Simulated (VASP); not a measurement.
# Al32HO48F in VASP: further runs

One slab, Al32HO48F, is run at these levels: RPBE, RPBE+D3(BJ); tasks: single point.

All numbers are computed with VASP 6.6.1; they aren't measurements. Logs are shortened: lines on timing, memory, paths and dates and some standing lists are left out, and cuts for length are marked.

## 1. Starting point

The cell holds a slab with vacuum, 82 atoms: a = 9.518 Å, b = 9.518 Å, c = 23.672 Å, α = 90.00°, β = 90.00°, γ = 120.00°.

The cell was built by a generator and needn't be a form met in nature.

## 2. Single point, RPBE

INCAR reads:

```
PREC     = Accurate       # precision mode
ENCUT    = 400            # plane-wave cutoff, eV
EDIFF    = 1E-6           # SCF threshold, eV
ISMEAR   = 0              # smearing method
SIGMA    = 0.05           # smearing width, eV
LREAL    = Auto         
LASPH    = T              # aspherical terms in the spheres
NELM     = 80             # most SCF steps
ALGO     = Fast           # electronic algorithm
ISIF     = 2              # what is computed and relaxed
LWAVE    = F              # write WAVECAR
LCHARG   = F              # write CHGCAR
GGA      = RP             # functional
NBANDS   = 243            # bands
ISYM     = 0            
LUSENCCL = F
```

KPOINTS reads:

```
regular mesh
0
Gamma
  1 1 1
```

POSCAR reads:

```
Al32HO48F                               
1.0
    9.5180000000      0.0000000000      0.0000000000
   -4.7590000000      8.2428297932      0.0000000000
    0.0000000000      0.0000000000     23.6715122133
  Al              O               F               H             
    32    48     1     1
Selective dynamics
Direct
     0.0000000000000000    0.0000000000000000    0.1970793679999971   F   F   F
     0.3340421082901441    0.1672908515412210    0.3809183849658636   T   T   T
     0.3312846023147584    0.1666903934948440    0.2692502340133255   T   T   T
     0.1671792106394235    0.3351492004789527    0.4236884163460569   T   T   T
     0.9985057493503051    0.9997168971333193    0.3697890644276272   T   T   T
     0.3333333332999970    0.1666666667000030    0.1056121796000014   F   F   F
     0.1666666667000030    0.3333333332999970    0.1764151007999999   F   F   F
     0.1641481539328091    0.3332665585147306    0.2881574324694266   T   T   T
     0.0000000000000000    0.5000000000000000    0.1970793679999971   F   F   F
     0.3385429435205370    0.6696284414112629    0.3802626836724564   T   T   T
     0.3335839341505517    0.6668407488447070    0.2689609644397826   T   T   T
     0.1700406055347559    0.8347397791999358    0.4246230242288788   T   T   T
     0.0028274231633590    0.5024326512108093    0.3695334939368579   T   T   T
     0.3333333332999970    0.6666666667000030    0.1056121796000014   F   F   F
     0.1666666667000030    0.8333333332999970    0.1764151007999999   F   F   F
     0.1686490030228928    0.8345404998771974    0.2887367647079632   T   T   T
     0.5000000000000000    0.0000000000000000    0.1970793679999971   F   F   F
     0.8334181258611495    0.1625555382656114    0.3804329649807698   T   T   T
     0.8313885830470407    0.1639878336610548    0.2692259544209567   T   T   T
     0.6694500421668773    0.3310117115997953    0.4085589622956391   T   T   T
     0.5033529563275256    0.9973612916068170    0.3694506110498921   T   T   T
     0.8333333332999970    0.1666666667000030    0.1056121796000014   F   F   F
     0.6666666667000030    0.3333333332999970    0.1764151007999999   F   F   F
     0.6670531316769324    0.3341626389641915    0.2868306429140500   T   T   T
     0.5000000000000000    0.5000000000000000    0.1970793679999971   F   F   F
     0.8388583022112013    0.6713324572892824    0.3789912729987722   T   T   T
     0.8355139004566179    0.6691863745295062    0.2685697723202727   T   T   T
     0.6687406350892987    0.8512710875646289    0.4475227897011629   T   T   T
     0.4938915775140441    0.4974288431226074    0.3640998937803852   T   T   T
     0.8333333332999970    0.6666666667000030    0.1056121796000014   F   F   F
[... 28 lines left out ...]
     0.8468799999999987    0.3468799999999987    0.1410136402000006   F   F   F
     0.9889980664896567    0.1673219982897769    0.3260100205242322   T   T   T
     0.8293456842732068    0.3254271990449306    0.3281926773863188   T   T   T
     0.6793558345451701    0.0139729441094315    0.3241624729860266   T   T   T
     0.8436888461851283    0.0030869463353140    0.4164192259873422   T   T   T
     0.4978131244486326    0.3465088537102280    0.4161079281114320   T   T   T
     0.6629523694031795    0.1507820597604156    0.4179605171799696   T   T   T
     0.5127492437498685    0.3339801805618303    0.2337939769928316   T   T   T
     0.6663247703441171    0.1803934051300431    0.2332919085571188   T   T   T
     0.8207526911415884    0.4876015036151324    0.2336035015782172   T   T   T
     0.6531200000000013    0.5000000000000000    0.1410136402000006   F   F   F
     0.5000000000000000    0.6531200000000013    0.1410136402000006   F   F   F
     0.8468799999999987    0.8468799999999987    0.1410136402000006   F   F   F
     0.9907741275875728    0.6677607018871654    0.3256173737942947   T   T   T
     0.8326001842081144    0.8194331208566700    0.3265014828352885   T   T   T
     0.6769452119249005    0.5107911339737183    0.3269637460611996   T   T   T
     0.8457832625551446    0.5115962371793618    0.4173180731814875   T   T   T
     0.4985521090058662    0.8384192132943245    0.4158998019003783   T   T   T
     0.6633910129490338    0.6621404510746279    0.4212893484549973   T   T   T
     0.5135215178302505    0.8341895908851894    0.2333284553795508   T   T   T
     0.6661457626881616    0.6785353755871244    0.2336409316012680   T   T   T
     0.8211870546722029    0.9856806238308375    0.2334847247853301   T   T   T
     0.6635846598081621    0.8269105080384056    0.5179157528937781   T   T   T
     0.6280125358578311    0.5831621212129562    0.4522164751173549   T   T   T
```

Potentials or basis: VASP PAW PBE potentials, release 64 (Al, O, F, H).

On the command line:

```console
$ cat potpaw_PBE.64/Al/POTCAR potpaw_PBE.64/O/POTCAR potpaw_PBE.64/F/POTCAR potpaw_PBE.64/H/POTCAR > POTCAR
$ mpirun -np 1 vasp_gam > vasp.out
```

OUTCAR:

```text
PREC = Accurate
   ENCUT = 400
   EDIFF = 1E-6
   ISMEAR = 0
   LREAL = Auto
   LASPH = T
   NELM = 80
   ISIF = 2
   GGA = RP
   ISYM = 0

 ion  position               nearest neighbor table
   1  0.000  0.000  0.197-  80 1.85  43 1.85  54 1.85  71 1.97  34 1.97  33 1.97   7 2.79  31 2.79
                            15 2.79  27 3.21   3 3.22  19 3.23
   2  0.334  0.167  0.381-  41 1.80  39 1.80  64 1.84  36 1.96  38 1.96  37 1.98   3 2.64  29 2.75
                             5 2.78  21 2.81  20 2.84  12 2.93   4 2.94
   3  0.331  0.167  0.269-  43 1.85  56 1.86  66 1.86  37 1.97  38 1.99  36 2.07   2 2.64  16 2.78
                             8 2.79  24 2.80   1 3.22  25 3.24  17 3.25
   4  0.167  0.335  0.424-  40 1.69  41 1.70  51 1.70  18 2.94   2 2.94  10 2.94  13 3.02  29 3.04
                             5 3.05   8 3.21
   5  0.999  1.000  0.370-  63 1.85  52 1.89  41 1.91  60 1.94  73 1.94  38 1.96  18 2.71  26 2.72
                             2 2.78   4 3.05  12 3.06  28 3.29  32 3.32   8 3.36  16 3.36
   6  0.333  0.167  0.106-  35 1.85  33 1.85  58 1.85   7 3.22  15 3.22  23 3.22
   7  0.167  0.333  0.176-  35 1.85  34 1.85  45 1.85  44 1.98  43 1.98  42 2.01   8 2.65   1 2.79
                            25 2.79   9 2.79   6 3.22  14 3.22  22 3.22
   8  0.164  0.333  0.288-  60 1.86  50 1.86  37 1.87  42 1.94  43 1.96  44 1.96   7 2.65  19 2.78
                             3 2.79  11 2.79   4 3.21  29 3.26  13 3.34   5 3.36
   9  0.000  0.500  0.197-  42 1.86  55 1.86  68 1.86  59 1.97  46 1.97  45 1.97  15 2.79  23 2.79
                             7 2.79  27 3.23  11 3.23  19 3.25
  10  0.339  0.670  0.380-  76 1.78  51 1.81  53 1.82  48 1.96  49 1.96  50 1.99  11 2.63  21 2.71
                            29 2.73  13 2.78   4 2.94  12 2.94  28 3.16
  11  0.334  0.667  0.269-  78 1.86  55 1.86  44 1.86  48 1.99  49 2.00  50 2.01  10 2.63  16 2.78
                             8 2.79  32 2.79  17 3.23  25 3.23   9 3.23
  12  0.170  0.835  0.425-  39 1.69  53 1.70  52 1.70   2 2.93  26 2.94  10 2.94  13 3.03  21 3.04
                             5 3.06  16 3.22
  13  0.003  0.502  0.370-  53 1.89  40 1.89  75 1.91  50 1.92  61 1.93  72 1.94  26 2.75  10 2.78
                            18 2.81  20 2.90   4 3.02  12 3.03   8 3.34  16 3.34
  14  0.333  0.667  0.106-  47 1.85  45 1.85  70 1.85  15 3.22   7 3.22  31 3.22
  15  0.167  0.833  0.176-  47 1.85  46 1.85  33 1.85  54 1.98  55 1.99  56 2.01  16 2.66   9 2.79
[... 66 lines left out ...]
  66  0.513  0.334  0.234-  25 1.86   3 1.86  24 1.93  23 2.00
  67  0.666  0.180  0.233-  19 1.86  17 1.86  24 1.93  23 1.98
  68  0.821  0.488  0.234-  27 1.86   9 1.86  24 1.93  23 2.00
  69  0.653  0.500  0.141-  30 1.85  23 1.85  25 1.97
  70  0.500  0.653  0.141-  31 1.85  14 1.85  25 1.97
  71  0.847  0.847  0.141-  30 1.85  31 1.85   1 1.97
  72  0.991  0.668  0.326-  16 1.86  26 1.93  13 1.94  27 2.01
  73  0.833  0.819  0.327-  32 1.86  26 1.90   5 1.94  27 1.99
  74  0.677  0.511  0.327-  24 1.89  29 1.90  26 1.97  27 2.05  20 2.56
  75  0.846  0.512  0.417-  20 1.71  26 1.80  13 1.91
  76  0.499  0.838  0.416-  28 1.73  10 1.78  21 1.85
  77  0.663  0.662  0.421-  82 0.98  28 1.88  26 1.91  29 2.09
  78  0.514  0.834  0.233-  17 1.86  11 1.86  32 1.98  31 1.99
  79  0.666  0.679  0.234-  27 1.85  25 1.86  32 1.98  31 2.00
  80  0.821  0.986  0.233-   1 1.85  19 1.85  32 1.97  31 1.99
  81  0.664  0.827  0.518-  28 1.68
  82  0.628  0.583  0.452-  77 0.98

IMPORTANT INFORMATION: All symmetrisations will be switched off!
NOSYMM: (Re-)initialisation of all symmetry stuff for point group C_1.

----------------------------------------------------------------------------------------

                                     Primitive cell

  volume of cell :    1857.1545

  direct lattice vectors                    reciprocal lattice vectors
     9.518000000  0.000000000  0.000000000     0.105064089  0.060658780 -0.000000000
    -4.759000000  8.242829793  0.000000000     0.000000000  0.121317560  0.000000000
     0.000000000  0.000000000 23.671512213     0.000000000 -0.000000000  0.042244872

  length of vectors
[... 212 lines left out ...]
   ISPIN  =      1    spin polarized calculation?
   LNONCOLLINEAR =      F non collinear calculations
   LSORBIT =      F    spin-orbit coupling
   LASPH  =      T    aspherical Exc in radial PAW
   ENCUT  =  400.0 eV  29.40 Ry    5.42 a.u.  15.52 15.52 38.60*2*pi/ulx,y,z
   NELM   =     80;   NELMIN=  2; NELMDL= -5     # of ELM steps
   EDIFF  = 0.1E-05   stopping-criterion for ELM
   LREAL  =      T    real-space projection
   EDIFFG = 0.1E-04   stopping-criterion for IOM
   NSW    =      0    number of steps for IOM
   IBRION =     -1    ionic relax: 0-MD 1-quasi-New 2-CG
   NFREE  =      0    steps in history (QN), initial steepest desc. (CG)
   ISIF   =      2    stress and relaxation
   ISYM   =      0    0-nonsym 1-usesym 2-fastsym
   POTIM  = 0.5000    time-step for ionic-motion
   TEBEG  =    0.0;   TEEND  =   0.0 temperature during run
   PSTRESS=    0.0 pullay stress
   NELECT =     392.0000    total number of electrons
   NUPDOWN=      -1.0000    fix difference up-down
   EMIN   =  10.00;   EMAX   =-10.00  energy-range for DOS
   EFERMI =   0.00;   METHOD = LEGACY
   ISMEAR =     0;   SIGMA  =   0.05  broadening in eV -4-tet -1-fermi 0-gaus
   EFERMI_NEDOS =   21; number of points for ismear=-14 and -15
   IALGO  =     68    algorithm
   IMIX   =      4    mixing-type and parameters
     AMIX     =   0.40;   BMIX     =  1.00
     AMIX_MAG =   1.60;   BMIX_MAG =  1.00
  volume/ion in A,a.u.               =      22.65       152.84
  Fermi-wavevector in a.u.,A,eV,Ry     =   0.974737  1.841986 12.927065  0.950112
  Thomas-Fermi vector in A             =   2.105221
   LORBIT       =      0    0 simple, 1 ext, 2 COOP (PROOUT), +10 PAW based schemes
   GGA     = RP    functional components
   LHFCALC =     F    Hartree Fock is set to
   AEXX    =    0.0000 exact exchange contribution
   IVDW    =     0    specifies the selected vdW correction
   LEPSILON=     F    determine dielectric tensor
   LRPA    =     F    only Hartree local field effects (RPA)
 non-spin polarized calculation
 RMM-DIIS sequential band-by-band and
 Gauss-broadening in eV      SIGMA  =   0.05
  energy-cutoff  :      400.00
  volume of cell :     1857.15
 maximum number of plane-waves:     16839
 NGX is ok and might be reduce to    64
   NGX = 31   NGY = 31   NGZ = 77

 number of electron     391.9999963 magnetization

 Free energy of the ion-electron system (eV)
  ---------------------------------------------------
  ext. energy  EPLUGINS =         0.00000000
  ---------------------------------------------------
  free energy    TOTEN  =      -555.11888816 eV

  energy without entropy =     -555.11888816  energy(sigma->0) =     -555.11888816

 E-fermi :  -0.2185     XC(G=0):  -5.0609

 val. band max:       -0.4656251858   @ k =   0.0000   0.0000   0.0000
 cond. band min:       0.0142348707   @ k =   0.0000   0.0000   0.0000
 fundamental gap:      0.4798600565
 Fermi energy:        -0.2184933187

 k-point     1 :       0.0000    0.0000    0.0000
  band No.  band energies     occupation
      1     -22.0570      2.00000
      2     -20.7292      2.00000
      3     -20.1238      2.00000
      4     -19.4338      2.00000
      5     -19.3489      2.00000
      6     -19.2968      2.00000
[... 200 lines left out ...]
    207       4.7417      0.00000
    208       5.3475      0.00000
 [bands above 208 left out]

------------------------ aborting loop because EDIFF is reached ----------------------------------------

  FORCE on cell =-STRESS in cart. coord.  units (eV):
  Direction    XX          YY          ZZ          XY          YZ          ZX
  --------------------------------------------------------------------------------------
  -------------------------------------------------------------------------------------
  Total       31.8839446     34.1227478    -37.1479157     -0.6340240     -0.4164916      0.3031710
  in kB       27.5064531     29.4378808    -32.0477097     -0.5469760     -0.3593096      0.2615473
  external PRESSURE =       8.2988748 kB  Pullay stress =       0.0000000 kB

 VOLUME and BASIS-vectors are now :
 -----------------------------------------------------------------------------
  energy-cutoff  :      400.00
  volume of cell :     1857.15
      direct lattice vectors                 reciprocal lattice vectors
     9.518000000  0.000000000  0.000000000     0.105064089  0.060658780 -0.000000000
    -4.759000000  8.242829793  0.000000000     0.000000000  0.121317560  0.000000000
     0.000000000  0.000000000 23.671512213     0.000000000 -0.000000000  0.042244872

 POSITION                                       TOTAL-FORCE (eV/Angst)
 -----------------------------------------------------------------------------------
      0.00000      0.00000      4.66517        -0.019764      0.016771     -1.977191
      2.38328      1.37895      9.01691         0.005254      0.007230      0.081757
      2.35989      1.37400      6.37356         0.007661     -0.008178     -0.002708
     -0.00376      2.76258     10.02935         0.012342      0.000994      0.159664
      4.74613      8.24050      8.75347         0.004068      0.009928      0.077463
      2.37950      1.37380      2.50000        -0.005245     -0.001705      6.251426
[... 74 lines left out ...]
      2.38073      6.81608     12.25985         0.009320     -0.017370      0.326426
      3.20215      4.80691     10.70465         0.026401      0.088857     -0.015083
 -----------------------------------------------------------------------------------
    total drift:                                0.000393      0.003515     -0.019553

  FREE ENERGIE OF THE ION-ELECTRON SYSTEM (eV)
  ---------------------------------------------------
  free  energy   TOTEN  =      -555.1188881586 eV

  energy  without entropy=     -555.1188881586  energy(sigma->0) =     -555.11888816
```

Wall time 2.8 min (1 × NVIDIA H100 80GB with 1 thread of AMD EPYC 7R13 (Zen 3), shared host); peak memory 1.9 GiB.

Results:

| Property | Result |
| --- | --- |
| Free energy | -555.1189 eV |
| Largest force | 6.254 eV/Å |
| Band gap on the k mesh | 0.48 eV, direct |

Forces on the atoms (eV/Å):
```
Al  -0.020  0.017 -1.977
Al   0.005  0.007  0.082
Al   0.008 -0.008 -0.003
Al   0.012  0.001  0.160
Al   0.004  0.010  0.077
Al  -0.005 -0.002  6.251
Al   0.004 -0.007 -0.829
Al   0.008  0.006  0.018
Al   0.010  0.043 -1.921
Al  -0.015  0.008  0.087
Al   0.003  0.002 -0.009
Al   0.015 -0.025  0.162
Al  -0.001  0.006  0.078
Al   0.008  0.002  6.250
Al   0.019  0.005 -0.769
Al   0.002 -0.002  0.018
Al   0.026 -0.026 -1.897
Al   0.003 -0.012  0.090
Al  -0.005  0.000 -0.014
Al  -0.007  0.009  0.072
Al  -0.002 -0.004  0.075
Al   0.002 -0.003  6.254
Al  -0.006 -0.007 -1.032
Al  -0.001 -0.005  0.012
Al  -0.055  0.056 -1.944
Al   0.030 -0.011  0.079
Al   0.003 -0.005 -0.013
Al  -0.009  0.021  0.115
Al  -0.001 -0.023  0.081
Al  -0.006  0.008  6.243
Al  -0.009 -0.014 -0.625
Al   0.000  0.008 -0.002
O    1.933  0.573 -1.501
O   -1.467  1.393 -1.505
O   -0.440 -1.941 -1.500
O    0.032 -0.003 -0.003
O   -0.019  0.018  0.002
O   -0.026 -0.025  0.007
O    0.032  0.025  0.217
O   -0.047  0.013  0.216
O   -0.001 -0.036  0.219
O   -0.033 -0.009 -0.016
O    0.017 -0.023 -0.014
O    0.003  0.023 -0.020
O    1.877  0.538 -1.468
O   -1.450  1.357 -1.482
O   -0.483 -1.911 -1.481
O    0.033 -0.001  0.009
O   -0.004  0.039  0.009
O   -0.014 -0.026  0.005
O    0.015  0.008  0.214
O   -0.045  0.004  0.205
O    0.004 -0.029  0.218
O   -0.032  0.002 -0.016
O    0.017 -0.028 -0.015
O    0.010  0.028 -0.011
O    1.907  0.593 -1.502
O   -1.444  1.381 -1.479
O   -0.473 -1.908 -1.475
O    0.025 -0.011  0.006
O   -0.007  0.025  0.005
O   -0.031 -0.027  0.010
O    0.023  0.018  0.153
O   -0.014 -0.010  0.224
O    0.013 -0.029  0.236
O   -0.025 -0.006 -0.019
O    0.023 -0.021 -0.019
O    0.018  0.032 -0.025
O    1.907  0.536 -1.465
O   -1.439  1.358 -1.506
O   -0.445 -1.958 -1.520
O    0.034 -0.001  0.006
O   -0.019  0.035  0.016
O   -0.024 -0.021  0.014
O    0.018  0.014  0.238
O   -0.027 -0.006  0.147
O    0.013 -0.110  0.233
O   -0.028 -0.011 -0.017
O    0.019 -0.019 -0.012
O    0.006  0.033 -0.016
F    0.009 -0.017  0.326
H    0.026  0.089 -0.015
```

Caveat: the cutoff is under 1.25 times the usual one of these potentials, so pressure, stress and relaxed cells hold a basis-set (Pulay) error; the PAW data sets were made with another functional, which shifts forces and pressure a little. A hybrid or GW would open this gap; RPBE tends to underestimate it.

(Continued in part 2 of 2.)
